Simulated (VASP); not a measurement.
# ZrSeS in VASP: single point with HSE06

Aim: the single point of ZrSeS with HSE06.

Program: VASP 6.6.1. These are calculated values, not measurements. Logs are shortened: lines on timing, memory, paths and dates and some standing lists are left out, and cuts for length are marked.

### Step 1. The cell of the first run

The cell holds a slab with vacuum, 3 atoms: a = 3.748 Å, b = 3.748 Å, c = 29.200 Å, α = 90.00°, β = 90.00°, γ = 120.00°.

### Step 2. Single point, HSE06

POSCAR reads:

```
ZrSeS
1.0
    3.7477856942      0.0000000000      0.0000000000
   -1.8738928471      3.2456776191      0.0000000000
    0.0000000000      0.0000000000     29.2000000000
Zr S Se
1 1 1
Direct
    0.0000000000      0.0000000000      0.5042707180
    0.3333333333      0.6666666667      0.5516817590
    0.6666666667      0.3333333333      0.4483182410
```

INCAR.step1 reads:

```
SYSTEM = ZrSeS
ALGO = Normal ; DIPOL = 0.5 0.5 0.501
EDIFF = 1E-5 ; ENCUT = 520
GGA = PE ; IDIPOL = 3
ISIF = 2 ; ISMEAR = 0
LASPH = .TRUE. ; LCHARG = .FALSE.
LDIPOL = .TRUE. ; LREAL = .FALSE.
LUSENCCL = .FALSE. ; LWAVE = .TRUE.
NBANDS = 19 ; NELM = 80
PREC = Accurate ; SIGMA = 0.01
```

INCAR.step2 reads:

```
SYSTEM = ZrSeS
ALGO = Normal ; DIPOL = 0.5 0.5 0.501
EDIFF = 1E-7 ; ENCUT = 520
GGA = PE ; HFSCREEN = 0.2079
IDIPOL = 3 ; ISIF = 2
ISMEAR = 0 ; ISTART = 1
LASPH = .TRUE. ; LCHARG = .FALSE.
LDIPOL = .TRUE. ; LHFCALC = .TRUE.
LREAL = .FALSE. ; LUSENCCL = .FALSE.
LWAVE = .FALSE. ; NBANDS = 19
NELM = 80 ; PREC = Accurate
PRECFOCK = Normal ; SIGMA = 0.01
```

KPOINTS reads:

```
k-points
0
G
  6 6 1
  0 0 0
```

Potentials or basis: VASP PAW PBE potentials, release 64 (Zr_sv, S, Se).

Run with:

```
$ cat potpaw_PBE.64/Zr_sv/POTCAR potpaw_PBE.64/S/POTCAR potpaw_PBE.64/Se/POTCAR > POTCAR
$ cp INCAR.step1 INCAR
$ mpirun -np 1 vasp_std > vasp.out
$ cp INCAR.step2 INCAR
$ mpirun -np 1 vasp_std > vasp.out
```

OUTCAR:

```text
SYSTEM = ZrSeS
   EDIFF = 1E-7
   ENCUT = 520
   GGA = PE
   HFSCREEN = 0.2079
   ISIF = 2
   ISMEAR = 0
   ISTART = 1
   LASPH = .TRUE.
   LHFCALC = .TRUE.
   LREAL = .FALSE.
   NELM = 80
   PREC = Accurate
   PRECFOCK = Normal

 ion  position               nearest neighbor table
   1  0.000  0.000  0.504-   2 2.57   2 2.57   2 2.57   3 2.71   3 2.71   3 2.71
   2  0.333  0.667  0.552-   1 2.57   1 2.57   1 2.57
   3  0.667  0.333  0.448-   1 2.71   1 2.71   1 2.71

  LATTYP: Found a hexagonal cell.
 ALAT       =     3.7477856942
 C/A-ratio  =     7.7912672662

  Lattice vectors:

 A1 = (   3.7477856942,   0.0000000000,   0.0000000000)
 A2 = (  -1.8738928471,   3.2456776191,   0.0000000000)
 A3 = (   0.0000000000,   0.0000000000,  29.2000000000)

Analysis of symmetry for initial positions (statically):
=====================================================================
 Subroutine PRICEL returns:
 Original cell was already a primitive cell.

 Routine SETGRP: Setting up the symmetry group for a
 hexagonal supercell.

 Subroutine GETGRP returns: Found  6 space group operations
 (whereof  6 operations were pure point group operations)
 out of a pool of 24 trial point group operations.

The static configuration has the point symmetry C_3v.

Analysis of symmetry for dynamics (positions and initial velocities):
=====================================================================
 Subroutine PRICEL returns:
 Original cell was already a primitive cell.

 Routine SETGRP: Setting up the symmetry group for a
 hexagonal supercell.

 Subroutine GETGRP returns: Found  6 space group operations
 (whereof  6 operations were pure point group operations)
 out of a pool of 24 trial point group operations.

The dynamic configuration has the point symmetry C_3v.

 Subroutine INISYM returns: Found  6 space group operations
 (whereof  6 operations are pure point group operations),
 and found     1 'primitive' translations

----------------------------------------------------------------------------------------

                                     Primitive cell

  volume of cell :     355.1918

  direct lattice vectors                    reciprocal lattice vectors
     3.747785694  0.000000000  0.000000000     0.266824221  0.154051036 -0.000000000
    -1.873892847  3.245677619  0.000000000     0.000000000  0.308102072  0.000000000
     0.000000000  0.000000000 29.200000000     0.000000000 -0.000000000  0.034246575

  length of vectors
     3.747785694  3.747785694 29.200000000     0.308102072  0.308102072  0.034246575

  position of ions in fractional coordinates (direct lattice)
     0.000000000  0.000000000  0.504270718
     0.333333333  0.666666667  0.551681759
     0.666666667  0.333333333  0.448318241

  ion indices of the primitive-cell ions
   primitive index   ion index
                 1           1
                 2           2
                 3           3

----------------------------------------------------------------------------------------

 KPOINTS: k-points

Automatic generation of k-mesh.
 Grid dimensions read from file:
 generate k-points for:    6    6    1

 Generating k-lattice:

  Cartesian coordinates                     Fractional coordinates (reciprocal lattice)
     0.044470704  0.025675173 -0.000000000     0.166666667  0.000000000  0.000000000
     0.000000000  0.051350345  0.000000000     0.000000000  0.166666667  0.000000000
     0.000000000 -0.000000000  0.034246575     0.000000000  0.000000000  1.000000000

  Length of vectors
     0.051350345  0.051350345  0.034246575

  Shift w.r.t. Gamma in fractional coordinates (k-lattice)
     0.000000000  0.000000000  0.000000000

 Subroutine IBZKPT returns following result:
 ===========================================

 Found      7 irreducible k-points:

 Following reciprocal coordinates:
            Coordinates               Weight
  0.000000  0.000000  0.000000      1.000000
  0.166667  0.000000  0.000000      6.000000
  0.333333  0.000000  0.000000      6.000000
  0.500000  0.000000  0.000000      3.000000
  0.166667  0.166667  0.000000      6.000000
  0.333333  0.166667  0.000000     12.000000
  0.333333  0.333333  0.000000      2.000000
   k-points           NKPTS =      7   k-points in BZ     NKDIM =     36   number of bands    NBANDS=     19
   number of dos      NEDOS =    301   number of ions     NIONS =      3
   total plane-waves  NPLWV = 175616
   dimension x,y,z NGX =    28 NGY =   28 NGZ =  224
   dimension x,y,z NGXF=    56 NGYF=   56 NGZF=  448
   ions per type =               1   1   1
   NGX,Y,Z   is equivalent  to a cutoff of  12.42, 12.42, 12.75 a.u.
   NGXF,Y,Z  is equivalent  to a cutoff of  24.84, 24.84, 25.51 a.u.
 SYSTEM =  ZrSeS
   PREC   = accura    normal or accurate (medium, high low for compatibility)
   ISTART =      1    job   : 0-new  1-cont  2-samecut
   ICHARG =      0    charge: 1-file 2-atom 10-const
   ISPIN  =      1    spin polarized calculation?
   LNONCOLLINEAR =      F non collinear calculations
   LSORBIT =      F    spin-orbit coupling
   LASPH  =      T    aspherical Exc in radial PAW
   ENCUT  =  520.0 eV  38.22 Ry    6.18 a.u.   6.97  6.97 54.29*2*pi/ulx,y,z
   NELM   =     80;   NELMIN=  2; NELMDL=  0     # of ELM steps
   EDIFF  = 0.1E-06   stopping-criterion for ELM
   LREAL  =      F    real-space projection
   EDIFFG = 0.1E-05   stopping-criterion for IOM
   NSW    =      0    number of steps for IOM
   IBRION =     -1    ionic relax: 0-MD 1-quasi-New 2-CG
   NFREE  =      0    steps in history (QN), initial steepest desc. (CG)
   ISIF   =      2    stress and relaxation
   ISYM   =      3    0-nonsym 1-usesym 2-fastsym
   POTIM  = 0.5000    time-step for ionic-motion
   TEBEG  =    0.0;   TEEND  =   0.0 temperature during run
   PSTRESS=    0.0 pullay stress
   NELECT =      24.0000    total number of electrons
   NUPDOWN=      -1.0000    fix difference up-down
   EMIN   =  10.00;   EMAX   =-10.00  energy-range for DOS
   EFERMI =   0.00;   METHOD = LEGACY
   ISMEAR =     0;   SIGMA  =   0.01  broadening in eV -4-tet -1-fermi 0-gaus
   EFERMI_NEDOS =   21; number of points for ismear=-14 and -15
   IALGO  =     38    algorithm
   IMIX   =      1    mixing-type and parameters
     AMIX     =   0.40;   BMIX     =  1.00
     AMIX_MAG =   1.60;   BMIX_MAG =  1.00
  volume/ion in A,a.u.               =     118.40       798.98
  Fermi-wavevector in a.u.,A,eV,Ry     =   0.666793  1.260056  6.049323  0.444613
  Thomas-Fermi vector in A             =   1.741203
   LORBIT       =      0    0 simple, 1 ext, 2 COOP (PROOUT), +10 PAW based schemes
   GGA     = PE    functional components
   LHFCALC =     T    Hartree Fock is set to
   PRECFOCK=normal    Normal, Fast or Accurate (Low or Medium for compatibility)
   ENCUT4O =  -1.0   cutoff for four orbital integrals eV
   NKREDX  =     1    reduce k-point grid by
   NKREDY  =     1    reduce k-point grid by
   NKREDZ  =     1    reduce k-point grid by
   AEXX    =    0.2500 exact exchange contribution
   HFSCREEN=    0.2079 screening length (either q_TF or 0.3 A-1)
   HFSCREENC=   0.2079 screening length for correlation (either q_TF or 0.3 A-1)
   ENCUTFOCK=  -1.0 apply spherical cutoff to Coloumb kernel
   IVDW    =     0    specifies the selected vdW correction
   LEPSILON=     F    determine dielectric tensor
   LRPA    =     F    only Hartree local field effects (RPA)
 non-spin polarized calculation
 Gauss-broadening in eV      SIGMA  =   0.01
  energy-cutoff  :      520.00
  volume of cell :      355.19
 maximum number of plane-waves:      9602
 NGX is ok and might be reduce to    28
  NGX = 24; NGY = 24; NGZ =168

 number of electron      23.9999999 magnetization

 dipolmoment           0.000000      0.000000     -0.005083 electrons x Angstroem

 Free energy of the ion-electron system (eV)
  ---------------------------------------------------
  ext. energy  EPLUGINS =         0.00000000
  ---------------------------------------------------
  free energy    TOTEN  =       -24.38762266 eV

  energy without entropy =      -24.38762266  energy(sigma->0) =      -24.38762266

 E-fermi :  -4.0883     XC(G=0):  -1.9019

 val. band max:       -4.2891407465   @ k =   0.0000   0.0000   0.0000
 cond. band min:      -2.8187245887   @ k =   0.5000   0.0000   0.0000
 fundamental gap:      1.4704161577
 Fermi energy:        -4.0883455961

 k-point     1 :       0.0000    0.0000    0.0000
  band No.  band energies     occupation
      1     -57.1123      2.00000
      2     -33.7587      2.00000
      3     -33.6133      2.00000
      4     -33.6133      2.00000
      5     -18.4094      2.00000
      6     -17.2394      2.00000
      7      -8.7091      2.00000
      8      -7.4832      2.00000
      9      -7.4832      2.00000
     10      -5.4688      2.00000
     11      -4.2891      2.00000
     12      -4.2891      2.00000
     13      -2.2217      0.00000
     14      -2.2217      0.00000
     15      -1.3059      0.00000
     16       1.3544      0.00000
     17       1.3742      0.00000
     18       1.3742      0.00000
     19       1.8973      0.00000

 k-point     2 :       0.1667    0.0000    0.0000
  band No.  band energies     occupation
      1     -57.1082      2.00000
      2     -33.7454      2.00000
      3     -33.6765      2.00000
      4     -33.6271      2.00000
      5     -18.1437      2.00000
      6     -17.2446      2.00000
      7      -8.3736      2.00000
      8      -7.9502      2.00000
      9      -7.3605      2.00000
     10      -5.9168      2.00000
     11      -5.0331      2.00000
     12      -4.9096      2.00000
     13      -2.2373      0.00000
     14      -1.4424      0.00000
     15      -0.8932      0.00000
     16       0.4722      0.00000
     17       1.2150      0.00000
     18       2.0791      0.00000
     19       2.3913      0.00000

 k-point     3 :       0.3333    0.0000    0.0000
  band No.  band energies     occupation
      1     -57.0999      2.00000
      2     -33.8014      2.00000
      3     -33.7177      2.00000
      4     -33.6545      2.00000
      5     -17.6595      2.00000
      6     -17.1490      2.00000
      7      -8.6298      2.00000
      8      -7.8784      2.00000
      9      -7.2588      2.00000
     10      -7.1667      2.00000
     11      -5.4671      2.00000
     12      -5.4023      2.00000
     13      -2.6391      0.00000
     14      -0.6982      0.00000
     15      -0.4187      0.00000
     16       1.1896      0.00000
     17       1.4291      0.00000
     18       2.7778      0.00000
     19       3.5001      0.00000

 k-point     4 :       0.5000    0.0000    0.0000
  band No.  band energies     occupation
      1     -57.0958      2.00000
      2     -33.8621      2.00000
      3     -33.7043      2.00000
      4     -33.6681      2.00000
      5     -17.5495      2.00000
      6     -16.9240      2.00000
      7      -9.2556      2.00000
      8      -7.7444      2.00000
      9      -7.3007      2.00000
     10      -7.0419      2.00000
     11      -5.8878      2.00000
     12      -5.4446      2.00000
     13      -2.8187      0.00000
     14      -0.4739      0.00000
     15      -0.1668      0.00000
     16       1.6970      0.00000
     17       2.0572      0.00000
     18       2.6196      0.00000
     19       3.0804      0.00000

 k-point     5 :       0.1667    0.1667    0.0000
  band No.  band energies     occupation
      1     -57.1020      2.00000
      2     -33.7583      2.00000
      3     -33.7252      2.00000
      4     -33.6596      2.00000
      5     -17.7458      2.00000
      6     -17.2190      2.00000
      7      -8.2718      2.00000
      8      -7.9186      2.00000
      9      -7.4847      2.00000
     10      -6.7962      2.00000
     11      -5.9073      2.00000
     12      -5.1437      2.00000
     13      -1.8552      0.00000
     14      -1.4490      0.00000
     15      -0.3179      0.00000
     16       0.5882      0.00000
     17       1.0698      0.00000
     18       2.9455      0.00000
     19       3.2159      0.00000

 k-point     6 :       0.3333    0.1667    0.0000
  band No.  band energies     occupation
      1     -57.0958      2.00000
      2     -33.8297      2.00000
      3     -33.7065      2.00000
      4     -33.6995      2.00000
      5     -17.4795      2.00000
      6     -17.0066      2.00000
      7      -8.8021      2.00000
      8      -7.9948      2.00000
      9      -7.3185      2.00000
     10      -6.8655      2.00000
     11      -6.3620      2.00000
     12      -5.8258      2.00000
     13      -2.0215      0.00000
     14      -0.8062      0.00000
     15      -0.3273      0.00000
     16       0.9658      0.00000
     17       2.0025      0.00000
     18       3.4799      0.00000
     19       3.9918      0.00000

 k-point     7 :       0.3333    0.3333    0.0000
  band No.  band energies     occupation
      1     -57.0937      2.00000
      2     -33.7904      2.00000
      3     -33.7784      2.00000
      4     -33.6985      2.00000
      5     -17.3785      2.00000
      6     -16.9435      2.00000
      7      -8.3691      2.00000
      8      -8.0885      2.00000
      9      -7.9072      2.00000
     10      -6.7083      2.00000
     11      -6.4380      2.00000
     12      -6.4207      2.00000
     13      -1.4279      0.00000
     14      -0.8775      0.00000
     15      -0.5460      0.00000
     16       1.1631      0.00000
     17       1.5057      0.00000
     18       4.4758      0.00000
     19       4.7894      0.00000

------------------------ aborting loop because EDIFF is reached ----------------------------------------

 vacuum level on the upper side and lower side of the slab       (xc-potential included)        -0.036         0.039

  FORCE on cell =-STRESS in cart. coord.  units (eV):
  Direction    XX          YY          ZZ          XY          YZ          ZX
  --------------------------------------------------------------------------------------
  -------------------------------------------------------------------------------------
  Total       -0.5925661     -0.5925661     -0.7537741      0.0000000      0.0000000      0.0000000
  in kB       -2.6729105     -2.6729105     -3.4000774      0.0000000      0.0000000      0.0000000
  external PRESSURE =      -2.9152995 kB  Pullay stress =       0.0000000 kB

 VOLUME and BASIS-vectors are now :
 -----------------------------------------------------------------------------
  energy-cutoff  :      520.00
  volume of cell :      355.19
      direct lattice vectors                 reciprocal lattice vectors
     3.747785694  0.000000000  0.000000000     0.266824221  0.154051036 -0.000000000
    -1.873892847  3.245677619  0.000000000     0.000000000  0.308102072  0.000000000
     0.000000000  0.000000000 29.200000000     0.000000000 -0.000000000  0.034246575

 POSITION                                       TOTAL-FORCE (eV/Angst)
 -----------------------------------------------------------------------------------
      0.00000      0.00000     14.72470        -0.000000     -0.000000     -0.162746
     -0.00000      2.16379     16.10911         0.000000      0.000000     -0.148665
      1.87389      1.08189     13.09089        -0.000000     -0.000000      0.311411
 -----------------------------------------------------------------------------------
    total drift:                               -0.000000      0.000000     -0.000314

  FREE ENERGIE OF THE ION-ELECTRON SYSTEM (eV)
  ---------------------------------------------------
  free  energy   TOTEN  =       -24.3876226594 eV

  energy  without entropy=      -24.3876226594  energy(sigma->0) =      -24.38762266

 vacuum level on the upper side and lower side of the slab         2.082         2.158
```

Run time: 5.7 min. Hardware: 1 × NVIDIA H100 80GB with 1 thread of AMD EPYC 7R13 (Zen 3), shared host; peak memory 1.4 GiB.

Results:

- Free energy: -24.3876 eV
- Largest force: 0.311 eV/Å
- Band gap on the k mesh: 1.47 eV (least direct gap 2.07 eV)

Forces in eV/Å, atoms in the order of the input:
```
Zr   0.000  0.000 -0.163
S    0.000  0.000 -0.149
Se   0.000  0.000  0.311
```

Levels at points of the mesh, in eV from the valence-band top:
| k point | band 9 | band 10 | band 11 | band 12 | band 13 | band 14 | band 15 | band 16 |
| --- | --- | --- | --- | --- | --- | --- | --- | --- |
| (0.00, 0.00, 0.00) | -3.19 | -1.18 | 0.00 | 0.00 | 2.07 | 2.07 | 2.98 | 5.64 |
| (0.50, 0.00, 0.00) | -3.01 | -2.75 | -1.60 | -1.16 | 1.47 | 3.82 | 4.12 | 5.99 |

Caveat: the PAW data sets were made with another functional, which shifts forces and pressure a little.
